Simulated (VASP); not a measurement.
# Ba: surface energy and work function by face

Aim: compare the low-index faces of Ba at one level of theory.

Main program and level: VASP 6.6.1; PBE; plane waves and PAW (Ba_sv).

Report form: the programs' logs are mostly left out.

### Step 1. Starting point

The structure is cubic, space group Im-3m (No. 229). The conventional cell has a = 5.020 Å, b = 5.020 Å, c = 5.020 Å, α = 90.00°, β = 90.00°, γ = 90.00°. Nearest to Ba lie 8 Ba at 4.35 Å.

### Step 2. The bulk reference, job relaxation, k-mesh 11×11×11

The bulk crystal is relaxed first, so that the slabs are cut at this functional's lattice.

Input file INCAR:

```
SYSTEM = Ba
PREC = Accurate
ENCUT = 420
EDIFF = 1E-06
NELM = 120
ISMEAR = 1
SIGMA = 0.15
LREAL = .FALSE.
ALGO = Normal
GGA = PE
NBANDS = 11
LORBIT = 11
LWAVE = .FALSE.
LCHARG = .FALSE.
KPAR = 4
LASPH = .TRUE.
IBRION = 2
NSW = 30
ISIF = 3
EDIFFG = -0.01
POTIM = 0.4
```

Input file POSCAR:

```
Ba
1.0
   -2.5100000000      2.5100000000      2.5100000000
    2.5100000000     -2.5100000000      2.5100000000
    2.5100000000      2.5100000000     -2.5100000000
Ba
1
Direct
    0.0000000000      0.0000000000      0.0000000000
```

Input file KPOINTS:

```
Automatic mesh
0
Gamma
11 11 11
0 0 0
```

Potentials, in the order of the species: Ba_sv (PBE family, release 64).

On the command line:

```console
mpirun -np 4 vasp_std
```

Elapsed: 6.6 s, on 4 MPI ranks of AMD EPYC 9R45, shared host; peak memory 0.62 GiB.

The k-mesh is coarse for a metal. Harder data sets than Ba_sv exist (the GW ones), and pressures, volumes and forces can shift noticeably with them. The run keeps the 48 symmetry operations of its start, so it cannot find a distortion of lower symmetry.

Little changed from the start: no atom moved by 0.005 Å and no cell edge by 0.1 %.

Numbers from this step:

```
electronic cycles       : 15
electrons               : 10
free energy (TOTEN)     : -1.909 eV
energy at zero smearing : -1.910 eV
Fermi energy            : 1.604 eV
metallic                : yes
```

The run ended after 2 ionic steps, 0.000 eV below its first step, once forces and stress met EDIFFG = -0.01.

Energy at zero smearing: -1.90976 eV.

### Step 3. The bulk reference, job self-consistent run, k-mesh 13×13×13

Input file INCAR:

```
SYSTEM = Ba
PREC = Normal
ENCUT = 320
EDIFF = 1E-06
NELM = 120
ISMEAR = 1
SIGMA = 0.15
LREAL = .FALSE.
ALGO = Fast
GGA = PE
NBANDS = 11
LORBIT = 11
LWAVE = .FALSE.
LCHARG = .FALSE.
KPAR = 4
LASPH = .TRUE.
```

Input file POSCAR:

```
Ba
1.0
   -2.5115328833      2.5115328833      2.5115328833
    2.5115328833     -2.5115328833      2.5115328833
    2.5115328833      2.5115328833     -2.5115328833
Ba
1
Direct
    0.0000000000      0.0000000000      0.0000000000
```

Input file KPOINTS:

```
Automatic mesh
0
Gamma
13 13 13
0 0 0
```

On the command line:

```console
mpirun -np 4 vasp_std
```

Run time: 3 s. Hardware: 4 MPI ranks; peak memory 0.46 GiB.

Numbers from this step:

```
electronic cycles       : 11
free energy (TOTEN)     : -1.908 eV
energy at zero smearing : -1.908 eV
Fermi energy            : 1.613 eV
```

Energy at zero smearing: -1.90793 eV.

The run ends at a pressure of 0.03 GPa.

### Step 4. Surface relaxation, 7 atoms, face Ba(110)

System of this step: Ba(110). The cell holds 7 atoms: 7 Ba. Its edges and angles: a = 5.023 Å, b = 4.350 Å, c = 36.311 Å, α = 90.0°, β = 90.0°, γ = 54.7°. It derives from Ba. 7 layers of bcc Ba, cut at this functional's lattice. Vacuum lies along c.

All atoms relax at the fixed cell.

Input file INCAR:

```
SYSTEM = Ba
PREC = Normal
ENCUT = 320
EDIFF = 1E-05
NELM = 120
ISMEAR = 1
SIGMA = 0.15
LREAL = .FALSE.
ALGO = Fast
GGA = PE
NBANDS = 43
LORBIT = 11
LWAVE = .FALSE.
LCHARG = .FALSE.
KPAR = 4
LASPH = .TRUE.
IBRION = 2
NSW = 40
ISIF = 2
EDIFFG = -0.03
POTIM = 0.4
MAXMIX = 40
```

Input file POSCAR:

```
Ba
1.0
    5.0230657666      0.0000000000      0.0000000000
    2.5115328833      3.5518438659      0.0000000000
    0.0000000000      0.0000000000     36.3110631955
Ba
7
Direct
    0.0000000000      0.0000000000      0.2065486200
    0.5000000000      0.0000000000      0.3043657500
    0.0000000000      0.0000000000      0.4021828700
    0.5000000000      0.0000000000      0.5000000000
    0.0000000000      0.0000000000      0.5978171300
    0.5000000000      0.0000000000      0.6956342500
    0.0000000000      0.0000000000      0.7934513800
```

Input file KPOINTS:

```
Automatic mesh
0
Gamma
9 9 1
0 0 0
```

On the command line:

```console
mpirun -np 4 vasp_std
```

Elapsed: 2.6 min, on 4 MPI ranks; peak memory 1.7 GiB.

The run keeps the 8 symmetry operations of its start, so it cannot find a distortion of lower symmetry.

Step by step:

```
step  energy less that of the first step (eV)  largest force (eV/Å)
   1                                   0.0000                0.0716
   2                                  -0.0006                0.0636
   3                                  -0.0021                0.0498
   4                                  -0.0038                0.0241
```

The atoms that moved most (Å):

```
atom     dx     dy      dz  length
 Ba6  0.000  0.000   0.028   0.028
 Ba2  0.000  0.000  -0.028   0.028
 Ba7  0.000  0.000  -0.021   0.021
 Ba1  0.000  0.000   0.021   0.021
 Ba5  0.000  0.000  -0.005   0.005
 Ba3  0.000  0.000   0.005   0.005
```

The relaxed structure:

```xyz
7
Lattice="5.0231 0.0000 0.0000 2.5115 3.5518 0.0000 0.0000 0.0000 36.3111" Properties=species:S:1:pos:R:3
Ba    0.0000    0.0000    7.5210
Ba    2.5115    0.0000   11.0242
Ba    0.0000    0.0000   14.6088
Ba    2.5115    0.0000   18.1555
Ba    0.0000    0.0000   21.7023
Ba    2.5115    0.0000   25.2868
Ba    0.0000    0.0000   28.7900
```

This step gave:

| Property | Result |
| --- | --- |
| electronic cycles | 63 |
| electrons | 70 |
| free energy (TOTEN) | -12.66 eV |
| energy at zero smearing | -12.66 eV |
| Fermi energy | 0.4412 eV |

The run ended after 4 ionic steps, 0.004 eV below its first step, once the forces on the free atoms met EDIFFG = -0.03.

### Step 5. Potential and states of the slab, 7 atoms, face Ba(110)

A static run writes the electrostatic potential without exchange and correlation (LVHAR), which is flat in the vacuum and gives the level to count from. The dipole correction cancels the field that unlike faces would set up across the vacuum.

Input file INCAR:

```
SYSTEM = Ba
PREC = Normal
ENCUT = 320
EDIFF = 1E-06
NELM = 120
ISMEAR = 1
SIGMA = 0.15
LREAL = .FALSE.
ALGO = Fast
GGA = PE
NBANDS = 43
LORBIT = 11
LWAVE = .FALSE.
LCHARG = .TRUE.
KPAR = 4
LASPH = .TRUE.
IDIPOL = 3
LDIPOL = .TRUE.
DIPOL = 0.5 0.5 0.5
LVHAR = .TRUE.
LVACPOTAV = .TRUE.
NEDOS = 1500
```

Input file POSCAR:

```
Ba
1.0
    5.0230657666      0.0000000000      0.0000000000
    2.5115328833      3.5518438659      0.0000000000
    0.0000000000      0.0000000000     36.3110631955
Ba
7
Direct
    0.0000000000      0.0000000000      0.2071275420
    0.5000000000      0.0000000000      0.3036050758
    0.0000000000      0.0000000000      0.4023234967
    0.5000000000      0.0000000000      0.5000000000
    0.0000000000      0.0000000000      0.5976765033
    0.5000000000      0.0000000000      0.6963949242
    0.0000000000      0.0000000000      0.7928724580
```

KPOINTS is that of step 4.

On the command line:

```console
mpirun -np 4 vasp_std
```

Run time: 1.7 min. Hardware: 4 MPI ranks; peak memory 1.7 GiB.

Numbers from this step:

| Item | Value |
| --- | --- |
| electronic cycles | 44 |
| Fermi energy | 0.4443 eV |
| dipole moment | 0, 0, 0 e·Å |
| vacuum levels | 2.813, 2.813 eV |
| work functions of the upper and lower face | 2.369, 2.369 eV |

Zero at the Fermi level. Table of planar average of the electrostatic potential by height:

```
height (Å)  planar average of the electrostatic potential (eV)
         0                                                2.37
         1                                                2.37
         2                                                2.37
         3                                                2.37
         4                                                2.32
         5                                                2.03
         6                                               0.655
         7                                               -3.88
         8                                               -3.77
         9                                                1.09
        10                                              -0.655
        11                                               -5.07
        12                                              -0.980
        13                                                1.35
        14                                               -3.06
        15                                               -4.14
        16                                               0.896
        17                                             -0.0535
        18                                               -4.91
        19                                               -1.69
        20                                                1.43
        21                                               -2.52
        22                                               -4.53
        23                                               0.539
        24                                               0.508
        25                                               -4.53
        26                                               -2.39
        27                                                1.41
        28                                               -2.05
        29                                               -5.00
        30                                              -0.480
        31                                                1.80
        32                                                2.27
        33                                                2.36
        34                                                2.37
        35                                                2.37
        36                                                2.37
```

Density of states in the PAW spheres, an atom over height of the layer and energy from the Fermi level.

Ten even steps from '0' (0.000 states/eV) to '9' (0.595 states/eV), each cell a mean:
```
9998999
6556556
6777776
3444443
1111111
0000000
0000000
0000000
0000000
0000000
0000000
0000000
0000000
0000000
0000000
0000000
0000000
0000000
0000000
0000000
0000000
0000000
```
Columns: height of the layer (Å) from 7.5 to 28.8; rows upwards: energy from the Fermi level (eV) from -7.9 to 0.5.

Valence density in the ca plane at fractional y = 0.000, with atoms of Ba within 0.2 Å of it. It is the smooth field of the valence electrons, not physical close to the nuclei.

Ten even steps from '0' (0.0 e/Å³) to '9' (1.3 e/Å³), each cell a mean:
```
00000001597697200000000000028968941000000000
00000000379984100000000000014899620000000000
01000000124431000000110000001344200000000000
44310000001100000012442100000011000000000000
99851000000000000137997310000000000000000000
86983000000000000169779620000000000000000000
74883000000000000269549720000000000000000000
99972000000000000159999510000000000000000000
67631000000000000025775200000000000000000000
22100000012210000001221000000122100000000000
00000000147752000000000000013676410000000000
00000001489995100000000000026999830000000000
00000001695497200000000000038846951000000000
```
Columns run along c (16.0 Å, from fractional 0.49 to 0.93 of the cell), rows up along a (5.0 Å). Atoms in or near the plane, at fractional coordinates: Ba at (0.50, 0.50), Ba at (0.60, 0.00), Ba at (0.70, 0.50), Ba at (0.79, 0.00).

The map of layer states is cut here 0.5 eV above the Fermi level, so it leaves out the states above that.

The vacuum level lies 2.37 eV above the Fermi level at the upper face; both faces agree, as the slab has next to no dipole.

The program warns that it found no field-free vacuum at its default tolerance, so these levels carry more doubt.

On this mesh the fine structure of the density of states is sampling noise, and high empty states may be cut by the number of bands.

### Step 6. Surface relaxation, 9 atoms, face Ba(100)

System of this step: Ba(100). The cell holds 9 atoms: 9 Ba. Cell: a = 5.023 Å, b = 5.023 Å, c = 35.092 Å, α = 90.0°, β = 90.0°, γ = 90.0°. It derives from Ba. 9 layers of bcc Ba, cut at this functional's lattice. Vacuum lies along c.

Input file INCAR:

```
SYSTEM = Ba
PREC = Normal
ENCUT = 320
EDIFF = 1E-05
NELM = 120
ISMEAR = 1
SIGMA = 0.15
LREAL = .FALSE.
ALGO = Fast
GGA = PE
NBANDS = 55
LORBIT = 11
LWAVE = .FALSE.
LCHARG = .FALSE.
KPAR = 4
LASPH = .TRUE.
IBRION = 2
NSW = 40
ISIF = 2
EDIFFG = -0.03
POTIM = 0.4
MAXMIX = 40
```

Input file POSCAR:

```
Ba
1.0
    5.0230657666      0.0000000000      0.0000000000
    0.0000000000      5.0230657666      0.0000000000
    0.0000000000      0.0000000000     35.0922630664
Ba
9
Direct
    0.0000000000      0.0000000000      0.2137223200
    0.5000000000      0.5000000000      0.2852917400
    0.0000000000      0.0000000000      0.3568611600
    0.5000000000      0.5000000000      0.4284305800
    0.0000000000      0.0000000000      0.5000000000
    0.5000000000      0.5000000000      0.5715694200
    0.0000000000      0.0000000000      0.6431388400
    0.5000000000      0.5000000000      0.7147082600
    0.0000000000      0.0000000000      0.7862776800
```

Input file KPOINTS:

```
Automatic mesh
0
Gamma
6 6 1
0 0 0
```

On the command line:

```console
mpirun -np 4 vasp_std
```

The job ended after 3.1 min (4 MPI ranks; peak memory 1.6 GiB; 11 min of CPU time).

The run keeps the 16 symmetry operations of its start, so it cannot find a distortion of lower symmetry.

The steps of the relaxation:

```
step  energy less that of the first step (eV)  largest force (eV/Å)
   1                                   0.0000                0.1143
   2                                  -0.0010                0.1191
   3                                  -0.0056                0.0774
   4                                  -0.0103                0.0209
```

The atoms that moved most (Å):

```
atom     dx     dy      dz  length
 Ba2  0.000  0.000   0.044   0.044
 Ba8  0.000  0.000  -0.044   0.044
 Ba3  0.000  0.000  -0.036   0.036
 Ba7  0.000  0.000   0.036   0.036
 Ba9  0.000  0.000   0.023   0.023
 Ba1  0.000  0.000  -0.023   0.023
 Ba4  0.000  0.000   0.008   0.008
 Ba6  0.000  0.000  -0.008   0.008
```

The relaxed structure:

```xyz
9
Lattice="5.0231 0.0000 0.0000 0.0000 5.0231 0.0000 0.0000 0.0000 35.0923" Properties=species:S:1:pos:R:3
Ba    0.0000    0.0000    7.4770
Ba    2.5115    2.5115   10.0556
Ba    0.0000    0.0000   12.4866
Ba    2.5115    2.5115   15.0430
Ba    0.0000    0.0000   17.5461
Ba    2.5115    2.5115   20.0493
Ba    0.0000    0.0000   22.6056
Ba    2.5115    2.5115   25.0366
Ba    0.0000    0.0000   27.6152
```

This step gave:

```
electronic cycles       : 90
electrons               : 90
free energy (TOTEN)     : -16.15 eV
energy at zero smearing : -16.15 eV
Fermi energy            : 0.3016 eV
```

The run ended after 4 ionic steps, 0.010 eV below its first step, once the forces on the free atoms met EDIFFG = -0.03.

### Step 7. Vacuum level and density of states, 9 atoms, face Ba(100)

Input file INCAR:

```
SYSTEM = Ba
PREC = Normal
ENCUT = 320
EDIFF = 1E-06
NELM = 120
ISMEAR = 1
SIGMA = 0.15
LREAL = .FALSE.
ALGO = Fast
GGA = PE
NBANDS = 55
LORBIT = 11
LWAVE = .FALSE.
LCHARG = .TRUE.
KPAR = 4
LASPH = .TRUE.
IDIPOL = 3
LDIPOL = .TRUE.
DIPOL = 0.5 0.5 0.5
LVHAR = .TRUE.
LVACPOTAV = .TRUE.
NEDOS = 1500
```

Input file POSCAR:

```
Ba
1.0
    5.0230657666      0.0000000000      0.0000000000
    0.0000000000      5.0230657666      0.0000000000
    0.0000000000      0.0000000000     35.0922630664
Ba
9
Direct
    0.0000000000      0.0000000000      0.2130678528
    0.5000000000      0.5000000000      0.2865486107
    0.0000000000      0.0000000000      0.3558226087
    0.5000000000      0.5000000000      0.4286698805
    0.0000000000      0.0000000000      0.5000000000
    0.5000000000      0.5000000000      0.5713301195
    0.0000000000      0.0000000000      0.6441773913
    0.5000000000      0.5000000000      0.7134513893
    0.0000000000      0.0000000000      0.7869321472
```

KPOINTS is that of step 6.

On the command line:

```console
mpirun -np 4 vasp_std
```

It took 1.9 min on 4 MPI ranks; peak memory 1.6 GiB.

This step gave:

* electronic cycles: 59
* Fermi energy: 0.298 eV
* vacuum levels: 2.608, 2.608 eV
* work functions of the upper and lower face: 2.31, 2.31 eV

The planar average of the electrostatic potential oscillates, so the rows of the table below give means over windows of 2.52 Å about each position, cut where the curve ends. Its maxima inside the range that stand out by 2 % of the span (Å: eV): 8.8: -0.410, 11.3: -0.833, 13.7: -0.407, 16.3: -0.599, 18.8: -0.599, 21.4: -0.407, 23.8: -0.833, 26.3: -0.410. Its minima: 7.5: -3.12, 10.1: -2.58, 12.5: -2.73, 15.0: -2.73, 17.5: -2.70, 20.1: -2.73, 22.6: -2.73, 25.0: -2.58, 27.6: -3.12.

Zero at the Fermi level. Planar average of the electrostatic potential against height; means over each step:

```
height (Å)  planar average of the electrostatic potential (eV)
      1.26                                                2.32
      3.78                                                2.25
      6.30                                              -0.224
      8.82                                               -1.58
     11.34                                               -1.77
     13.86                                               -1.53
     16.38                                               -1.65
     18.90                                               -1.65
     21.42                                               -1.53
     23.94                                               -1.76
     26.46                                               -1.62
     28.98                                               0.161
     31.50                                                2.27
     34.02                                                2.32
```

Density of states in the PAW spheres, an atom over height of the layer and energy from the Fermi level.

Ten even steps from '0' (0.000 states/eV) to '9' (0.520 states/eV), each cell a mean:
```
988999889
687777786
687777786
455555554
111111111
111111111
000000000
000000000
000000000
000000000
000000000
000000000
000000000
000000000
000000000
000000000
000000000
000000000
000000000
000000000
000000000
000000000
```
Columns: height of the layer (Å) from 7.5 to 27.6; rows upwards: energy from the Fermi level (eV) from -7.9 to 0.5.

Valence density in the ca plane at fractional y = 0.000, with atoms of Ba within 0.2 Å of it. It is the smooth field of the valence electrons, not physical close to the nuclei.

Values in e/Å³, 7 rows by 16 columns, each cell a mean:
```
1.0 1.1 0.2 0.0 0.1 0.9 1.1 0.3 0.0 0.1 0.9 1.1 0.3 0.0 0.0 0.0
0.3 0.4 0.1 0.0 0.0 0.3 0.4 0.1 0.0 0.0 0.3 0.4 0.1 0.0 0.0 0.0
0.0 0.1 0.0 0.0 0.0 0.0 0.1 0.0 0.0 0.0 0.0 0.0 0.0 0.0 0.0 0.0
0.0 0.0 0.0 0.0 0.0 0.0 0.0 0.0 0.0 0.0 0.0 0.0 0.0 0.0 0.0 0.0
0.1 0.1 0.0 0.0 0.0 0.1 0.1 0.0 0.0 0.0 0.1 0.1 0.0 0.0 0.0 0.0
0.5 0.6 0.1 0.0 0.1 0.4 0.7 0.1 0.0 0.1 0.4 0.7 0.1 0.0 0.0 0.0
1.0 1.1 0.2 0.0 0.1 1.0 1.1 0.3 0.0 0.1 1.0 1.1 0.3 0.0 0.0 0.0
```
Columns run along c (16.0 Å, from fractional 0.47 to 0.93 of the cell), rows up along a (5.0 Å). Atoms in or near the plane, at fractional coordinates: Ba at (0.50, 0.00), Ba at (0.64, 0.00), Ba at (0.79, 0.00).

The map of layer states is cut here 0.5 eV above the Fermi level, so it leaves out the states above that.

The vacuum level lies 2.31 eV above the Fermi level at the upper face; both faces agree, as the slab has next to no dipole.

The program warns that it found no field-free vacuum at its default tolerance, so these levels carry more doubt.

On this mesh the fine structure of the density of states is sampling noise, and high empty states may be cut by the number of bands.

(Part 1 of 2 ends here.)

[Lines on the potential files, build, host, timing and source positions are cut from VASP's logs without a mark.]

[Logs are printed without paths, hosts, clocks, repeated set-up lines and the standing remarks that a program may print on its own settings, such as how far it seeks lower states.]

[Hosts, paths, dates, database ids (printed as entryN), source tags and the programs' standing remarks are cut or masked in the printed files.]

[Runs that stopped without an error message from VASP are left out.]

[In band tables of VASP the shares of atoms and orbitals are scaled to a sum of 1 inside the atoms' spheres.]
